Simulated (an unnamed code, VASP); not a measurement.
# NaI (NaI, rock salt type, a = 6.431 A) in two plane-wave programs

Aim: how closely do two programs agree when they are given the same cell, functional and k mesh? The cell is generated by rule, not measured, and may not be a known phase. The cell is taken from a series of runs on this material, whose earlier steps may have relaxed, scaled, displaced or heated it; both programs get it as it stands.

Calculated with the unnamed code; plane waves, with VASP 6.6.1 beside it; LDA.

The structure was built from a prototype and need not be the compound's stable phase.

### 1. The starting structure

The structure is cubic, space group Fm-3m (No. 225). Conventional cell: a = 6.431 Å, b = 6.431 Å, c = 6.431 Å, α = 90.00°, β = 90.00°, γ = 90.00°. Na has 6 I at 3.22 Å nearest. Nearest to I lie 6 Na at 3.22 Å. Farther neighbours and most contacts between anions are not listed.

### 2. The unnamed code: single point, LDA

The unnamed code runs on its default PAW (the set named soft_2) files.

A single point takes one fixed geometry, so differences don't come from the geometry; what else differs is listed under the comparison.

Input file input.yaml:

```yaml
crystal:
  lattice:
    - [4.5474037098, 0.0, 0.0]
    - [0.0, 4.5474037098, 0.0]
    - [0.0, 0.0, 6.431]
  atoms:
    - { symbol: Na, position: [0.0, 0.0, 0.0] }
    - { symbol: I, position: [0.5, 0.5, 0.0] }
    - { symbol: Na, position: [0.5, 0.5, 0.5] }
    - { symbol: I, position: [0.0, 0.0, 0.5] }
kpoints:
  mp_grid: { grid: [6, 6, 4] }
hamiltonian:
  xc: lda
scf:
  occupations: { method: fixed }
  convergence: { dr2_threshold: 1.0e-09 }
output:
  transmission:
    leads: [[0, 0]]
    kpoints: [[0, 0], [0.5, 0], [0.5, 0.5], [0.25, 0]]
    e_range: [-1.92, 7.44]
    de: 0.24
```

The run is started by

```sh
> dft run input.yaml --threads 2 --pin off --max-ram 4096MiB --backend cpu --events-out ev --progress --plain --runs-dir out
```

Numbers of over 12 decimals in the logs are rounded to 6 here.

The program printed:

```text
Engine: dft, x86_64-unknown-linux-gnu
Pseudopotentials: kind: paw
Pseudopotential: Na, paw, valence charge 9, recommended cutoff 420 eV (normal), Na.paw
Pseudopotential: I, paw, valence charge 17, recommended cutoff 420 eV (normal), I.paw
Functional definition: SPW92
  exchange = slater_x
  correlation = pw_c
Crystal: 4 atoms, lattice volume = 132.986 Å³
Basis set: ecut = 420 eV, 2589 PW (Γ)
Bands: 32, of which v1, the nominal top of the filled ones, is band 26 counted from 1 (25 counted from 0)
Symmetry: 32 space group operations
Space group: Fm-3m (ITA 225), of the structure as read, at distance tolerance 5.1e-5 Å
k-points: 30 of 144
Non-local potential: Na, projectors of the file, l = 0: 3, l = 1: 2, l = 2: 1
Non-local potential: I, projectors of the file, l = 0: 2, l = 1: 2, l = 2: 2, l = 3: 2
PAW form: soft (Blöchl's): semilocal exchange-correlation on the pseudo side does not see the compensation charge
PAW frozen core: Na, regenerated for the run's functional, and the local potential with it (the file was generated under x = pbe(κ = 0.804, μ = 0.219515), c = pbe(β = 0.066725))
PAW frozen core: I, regenerated for the run's functional, and the local potential with it (the file was generated under x = pbe(κ = 0.804, μ = 0.219515), c = pbe(β = 0.066725))
PAW one-centre angular grid: Na, 110 points (default); XC on 64 Gauss nodes
PAW one-centre angular grid: I, 590 points (default); XC on 64 Gauss nodes
Initial density: superposition of atomic densities (neutral atoms: chi_scale 0, normalization atom), corrected by the library's trained network
Initial wavefunctions: pseudopotential atomic-orbital guess
Functional: x = slater, c = lda
SCF iter   1: F=—  HF=-17649.984388 eV  |F-HF|=—  |Δ(HF+E_count)|=         —  Δρ=5.45e-3  dr2=1.67e-2  ethr=1.77e-3  ⟨swp⟩=5.2  Hψ=3613  notcnv=0  defer=115
preconditioner: auto → Resta (q_TF=auto, 2.333 Å⁻¹)  ε∞=2.7  [insulator: Δε(μ)=3.375 eV  Ē_g=10.003 eV  n_scr=28 (ndim 8)  ℏωp=12.9 eV  f_vac=0.064  ε∞_Penn≈2.7]
SCF iter   2: F=—  HF=-17649.974202 eV  |F-HF|=—  |Δ(HF+E_count)|=   1.02e-2  Δρ=2.15e-3  dr2=3.66e-3  ethr=3.20e-5  ⟨swp⟩=2.1  Hψ=2042  notcnv=0  defer=120
SCF iter   3: F=—  HF=-17649.973678 eV  |F-HF|=—  |Δ(HF+E_count)|=   5.24e-4  Δρ=6.65e-4  dr2=4.20e-4  ethr=7.04e-6  ⟨swp⟩=3.0  Hψ=1747  notcnv=0  defer=120
SCF iter   4: F=—  HF=-17649.973693 eV  |F-HF|=—  |Δ(HF+E_count)|=   1.54e-5  Δρ=1.39e-4  dr2=3.37e-5  ethr=8.08e-7  ⟨swp⟩=1.0  Hψ=907  notcnv=0  defer=119
SCF iter   5: F=—  HF=-17649.973688 eV  |F-HF|=—  |Δ(HF+E_count)|=   5.47e-6  Δρ=3.09e-5  dr2=9.24e-7  ethr=6.48e-8  ⟨swp⟩=2.0  Hψ=1090  notcnv=0  defer=102
SCF iter   6: F=—  HF=-17649.973690 eV  |F-HF|=—  |Δ(HF+E_count)|=   2.84e-6  Δρ=4.92e-6  dr2=3.67e-8  ethr=1.78e-9  ⟨swp⟩=2.0  Hψ=1327  notcnv=0  defer=83
SCF iter   7: F=-17649.973690 eV  HF=-17649.973690 eV  |F-HF|=1.71e-10  |Δ(HF+E_count)|=   8.90e-9  Δρ=1.05e-6  dr2=8.26e-10  ethr=1.92e-12  ⟨swp⟩=9.9  Hψ=4921  notcnv=0
SCF 1 converged in 7 iterations: F = -17649.973690 eV  dr2 = 8.26e-10
  greatest PAW one-centre occupation: 1.000 electrons in one spin orbital (limit 2), on the I atom at site 3 (counted from 0), in its partial waves of l = 2
transmission: 8 of 32 steps passed
transmission: 16 of 32 steps passed
transmission: 24 of 32 steps passed
transmission: 32 of 32 steps passed
SCF converged after 7 iterations
Free energy (F): -17649.973690 eV
Harris-Foulkes:  -17649.973690 eV  (|F-HF|=1.71e-10)
Internal energy: -17649.973690 eV  (E = F + TS)
E sigma→0 (E₀):  -17649.973690 eV
Fermi energy:    2.953920 eV
--- Per-component energies (eV) ---
  E_band       = -1231.103171
  E_kinetic    = 621.252419
  E_local      = -6662.507196  (includes V_loc(G=0)·N_el)
  E_nonlocal   = 62.774957
  E_hartree    = 3013.540141
  E_xc         = -331.099215
  E_vxc        = -356.919648  (∫ρ·V_xc dr)
  E_paw        = -9810.727869  (= ΣΔE_a)
  E_vpaw       = -922.782181  (= ΣTr[D̂ρ^β])
  E_aug_tail   = 0.000096  (compensation charges beyond the density's cutoff)
  E_ewald      = -4545.051234
  E_core_change = 1.844210  (= ΣΔE_core)
  E_smearing   = -0.000000  (= −TS)
  E_closure    = 0.000000  (closes the sum)
  Σ components = -17649.973690   (vs F -17649.973690, Δ=0.00e0)
--- Band table (eV; the first three rows and the last of 30) ---
  k-point 0: bands = [... 22 lower, 2.1658, 2.9539, 2.9539, 2.9539, 6.3382, 7.2412, 8.3168, 10.7928, ... 2 higher]
  k-point 1: bands = [... 22 lower, 2.2649, 2.4426, 2.8184, 2.8184, 7.0788, 7.5935, 8.5242, 10.0742, ... 2 higher]
  k-point 2: bands = [... 22 lower, 2.5238, 2.5238, 2.5238, 2.5238, 8.0554, 8.0554, 9.1342, 9.1342, ... 2 higher]
  k-point 29: bands = [... 22 lower, 1.4600, 1.4600, 1.9579, 1.9579, 8.6350, 8.6350, 10.3139, 10.3139, ... 2 higher]
--- Transmission ---
  basis      : 177 plane waves across, 8 finite elements along
  points     : 4, as listed
  energies   : 40 from -1.920000 to 7.440000 eV about the Fermi level, 0.240000 eV apart; the leads are filled to 1.692117 eV, and channels, transmission and decay are at 1.680000 eV
  crystal 0  : Na2I2, at the sites [0, 0], period 6.4310 Å: whole cells are its period
    offset         : up to 0.0000 Å between an atom of the period and one for which it stands
    channels       : 0.000000e0 a spin
    conductance    : none, the energies end too early or step too widely for 300 K: set another output.transmission.e_range or a lower de, or, where they end at an eighth of basis.ecutwfc, a higher one
    slowest decay  : 0.2479 /Å at (0.0000, 0.0000)
```

Wall time 19 s (2 threads of Intel Xeon Platinum 8488C (Sapphire Rapids), shared host); peak memory 0.63 GiB.

### 3. VASP: single point, LDA

The same cell, functional (in two slightly different forms) and mesh now go to VASP, with its own data sets.

Lines of VASP's logs that name or quote its potential files are left out.

Input file INCAR:

```
SYSTEM = NaI
PREC = Accurate
ENCUT = 520
EDIFF = 1E-6
ISMEAR = 0
SIGMA = 0.01
LREAL = .False.
LASPH = .True.
NELM = 80
ALGO = Normal
ISIF = 2
LWAVE = .False.
LCHARG = .True.
GGA = CA
LELF = .True.
LVHAR = .True.
NBANDS = 22
```

Input file POSCAR:

```
NaI
1.0
    4.5474037098      0.0000000000      0.0000000000
    0.0000000000      4.5474037098      0.0000000000
    0.0000000000      0.0000000000      6.4310000000
Na I
2 2
Direct
    0.0000000000      0.0000000000      0.0000000000
    0.5000000000      0.5000000000      0.5000000000
    0.5000000000      0.5000000000      0.0000000000
    0.0000000000      0.0000000000      0.5000000000
```

Input file KPOINTS:

```
regular mesh
0
Gamma
  6 6 4
  0 0 0
```

PAW data sets: Na_pv and I (LDA family, release 64).

The run is started by

```sh
> mpirun -np 1 vasp_std > vasp.out
```

The program printed:

```text
[banner, memory and clock lines left out]
POSCAR found type information on POSCAR NaI
 POSCAR found :  2 types and       4 ions
 LDA part: xc-table for (Slater(with rela. corr.)+CA(PZ))
 , standard interpolation
 POSCAR, INCAR and KPOINTS ok, starting setup
 FFT: planning ... GRIDC
 FFT: planning ... GRID_SOFT
 FFT: planning ... GRID
 WAVECAR not read
 entering main loop
N       E                     dE             d eps       ncg     rms          rms(c)
DAV:   1     0.218374112866E+03    0.21837E+03   -0.12819E+04  1336   0.116E+03
DAV:   2     0.724280659760E+01   -0.21113E+03   -0.20082E+03  1400   0.295E+02
DAV:   3    -0.115495899284E+02   -0.18792E+02   -0.18679E+02  1666   0.927E+01
DAV:   4    -0.121204879324E+02   -0.57090E+00   -0.57055E+00  1654   0.161E+01
DAV:   5    -0.121383993738E+02   -0.17911E-01   -0.17911E-01  1826   0.278E+00    0.231E+00
DAV:   6    -0.120172297427E+02    0.12117E+00   -0.13989E-01  1536   0.205E+00    0.151E+00
DAV:   7    -0.119890460400E+02    0.28184E-01   -0.10588E-01  1600   0.152E+00    0.705E-01
DAV:   8    -0.119880754716E+02    0.97057E-03   -0.73957E-03  1446   0.627E-01    0.260E-01
DAV:   9    -0.119879457378E+02    0.12973E-03   -0.34005E-04  1518   0.165E-01    0.599E-02
DAV:  10    -0.119879439069E+02    0.18309E-05   -0.55183E-05  1812   0.720E-02    0.519E-03
DAV:  11    -0.119879431304E+02    0.77653E-06   -0.43939E-06  1532   0.220E-02
   1 F= -.11987943E+02 E0= -.11987943E+02  d E =-.186223E-22
```

OUTCAR, selected parts (step 3):

```text
 ion  position               nearest neighbor table
   1  0.000  0.000  0.000-
   2  0.500  0.500  0.500-
   3  0.500  0.500  0.000-
   4  0.000  0.000  0.500-

   2 primitive cells build up your supercell.

   2 primitive cells build up your supercell.

----------------------------------------------------------------------------------------

  volume of cell :      66.4929

  direct lattice vectors                    reciprocal lattice vectors
    -2.273701855 -2.273701855 -3.215500000    -0.219905701  0.000000000 -0.155496812
     2.273701855 -2.273701855 -3.215500000     0.219905701  0.000000000 -0.155496812
     0.000000000 -4.547403710 -0.000000000     0.000000000 -0.219905701  0.155496812

 Following reciprocal coordinates:
            Coordinates               Weight
  0.000000  0.000000  0.000000      1.000000
  0.166667  0.000000  0.000000      4.000000
  0.333333  0.000000  0.000000      4.000000
  0.500000  0.000000  0.000000      2.000000
  0.166667  0.166667  0.000000      4.000000
  0.333333  0.166667  0.000000      8.000000
  0.500000  0.166667  0.000000      4.000000
  0.333333  0.333333  0.000000      4.000000
  0.500000  0.333333  0.000000      4.000000
  0.500000  0.500000  0.000000      1.000000
  0.000000  0.000000  0.250000      2.000000
  0.166667  0.000000  0.250000      8.000000
  0.333333  0.000000  0.250000      8.000000
  0.500000  0.000000  0.250000      4.000000
  0.166667  0.166667  0.250000      8.000000
  0.333333  0.166667  0.250000     16.000000
  0.500000  0.166667  0.250000      8.000000
[...]
17       7.2251      0.00000
     18       7.6895      0.00000
     19       7.9390      0.00000
     20       8.3773      0.00000
     21       9.0706      0.00000
     22       9.1766      0.00000

 k-point    16 :       0.3333    0.1667    0.2500
  band No.  band energies     occupation
      1     -21.6155      2.00000
      2     -21.6148      2.00000
      3     -21.6131      2.00000
      4     -21.6119      2.00000
      5     -21.6117      2.00000
      6     -21.6113      2.00000
      7     -10.1212      2.00000
      8      -9.9865      2.00000
      9      -1.1666      2.00000
     10      -0.9445      2.00000
     11      -0.3782      2.00000
     12       0.1730      2.00000
     13       0.2635      2.00000
     14       0.4139      2.00000
     15       6.1035      0.00000
     16       6.7124      0.00000
     17       7.0169      0.00000
     18       7.6011      0.00000
     19       7.8687      0.00000
     20       8.6419      0.00000
     21       8.9497      0.00000
     22       9.0981      0.00000

 k-point    17 :       0.5000    0.1667    0.2500
  band No.  band energies     occupation
      1     -21.6159      2.00000
      2     -21.6159      2.00000
      3     -21.6122      2.00000
      4     -21.6122      2.00000
      5     -21.6117      2.00000
      6     -21.6117      2.00000
      7     -10.0244      2.00000
      8     -10.0244      2.00000
      9      -1.2643      2.00000
     10      -1.2643      2.00000
     11      -0.0244      2.00000
     12      -0.0244      2.00000
     13       0.2820      2.00000
     14       0.2820      2.00000
     15       6.2633      0.00000
     16       6.2633      0.00000
     17       7.2707      0.00000
     18       7.2707      0.00000
     19       8.5032      0.00000
     20       8.5032      0.00000
     21       8.9019      0.00000
     22       8.9019      0.00000

 k-point    18 :       0.3333    0.3333    0.2500
  band No.  band energies     occupation
      1     -21.6148      2.00000
      2     -21.6144      2.00000
      3     -21.6144      2.00000
      4     -21.6126      2.00000
      5     -21.6120      2.00000
      6     -21.6119      2.00000
      7     -10.0439      2.00000
      8      -9.9644      2.00000
      9      -1.0092      2.00000
     10      -0.8840      2.00000
     11      -0.8035      2.00000
     12      -0.0800      2.00000
     13       0.1462      2.00000
     14       0.1829      2.00000
     15       5.9821      0.00000
     16       6.1420      0.00000
     17       6.9759      0.00000
     18       7.5689      0.00000
     19       8.0202      0.00000
     20       9.0037      0.00000
     21       9.4530      0.00000
     22       9.9349      0.00000

 [... further k-points ...]

------------------------ aborting loop because EDIFF is reached ----------------------------------------

  FORCE on cell =-STRESS in cart. coord.  units (eV):
  Direction    XX          YY          ZZ          XY          YZ          ZX
  --------------------------------------------------------------------------------------
  augment    18.56728    18.56728    18.56795    -0.00000     0.00000     0.00000
  -------------------------------------------------------------------------------------
  Total       -1.1214455     -1.1214455     -1.1227827      0.0000000      0.0000000     -0.0000000
  in kB      -13.5108670    -13.5108670    -13.5269769      0.0000000      0.0000000     -0.0000000
  external PRESSURE =     -13.5162370 kB  Pullay stress =       0.0000000 kB

 VOLUME and BASIS-vectors are now :
 -----------------------------------------------------------------------------
  energy-cutoff  :      520.00
  volume of cell :      132.99
      direct lattice vectors                 reciprocal lattice vectors
     4.547403710  0.000000000  0.000000000     0.219905701  0.000000000  0.000000000
     0.000000000  4.547403710  0.000000000     0.000000000  0.219905701  0.000000000
     0.000000000  0.000000000  6.431000000     0.000000000  0.000000000  0.155496812

 POSITION                                       TOTAL-FORCE (eV/Angst)
 -----------------------------------------------------------------------------------
      0.00000      0.00000      0.00000         0.000000      0.000000     -0.000000
      2.27370      2.27370      3.21550         0.000000      0.000000      0.000000
      2.27370      2.27370      0.00000        -0.000000     -0.000000     -0.000000
      0.00000      0.00000      3.21550         0.000000      0.000000     -0.000000
 -----------------------------------------------------------------------------------
    total drift:                                0.000000      0.000000      0.000000

  FREE ENERGIE OF THE ION-ELECTRON SYSTEM (eV)
  ---------------------------------------------------
  free  energy   TOTEN  =       -11.9879431304 eV

  energy  without entropy=      -11.9879431304  energy(sigma->0) =      -11.98794313

[... 6 further parts left out ...]
```

The run ends at a pressure of -1.35 GPa.

### 4. Comparison

Known differences besides the potentials themselves: the two LDA forms differ slightly; fixed occupations in the unnamed code, narrow Gaussian smearing in VASP; the data sets hold 52 valence electrons in the unnamed code (on its default PAW (the set named soft_2) files) and 28 in VASP; the cutoff is 420 eV in the unnamed code and 520 eV in VASP; VASP's log shows a relativistic correction to its local exchange, the unnamed code's none. Total energies have different zeros and are not compared.

Compared:

| quantity | unnamed code | VASP | difference |
| --- | --- | --- | --- |
| gap on the k mesh (eV) | 3.384 | 3.397 | -0.013 |

A gap on the mesh is an upper bound, since the band edges may lie between its points.

### 5. Summary of results

```yaml
difference_in_gap_on_the_k_mesh_single_point_lda: -0.013 eV
```

The difference in gap on the k mesh is -0.013 eV (single point, LDA), within the 0.08 eV picked in this series as the mark of a large difference. The data sets hold unlike numbers of valence electrons (52 in the unnamed code and 28 in VASP), so part of the differences may come from the potentials. How closely two codes agree says nothing of how well the functional describes the real material.

[Lines on the potential files, build, host, timing and source positions are cut from VASP's logs without a mark.]

[Logs are printed without paths, hosts, clocks, repeated set-up lines and the standing remarks that a program may print on its own settings, such as how far it seeks lower states.]

[Hosts, paths, dates, database ids (printed as entryN), source tags and the programs' standing remarks are cut or masked in the printed files.]

[VASP runs that did not converge can be left out without a line of their own.]
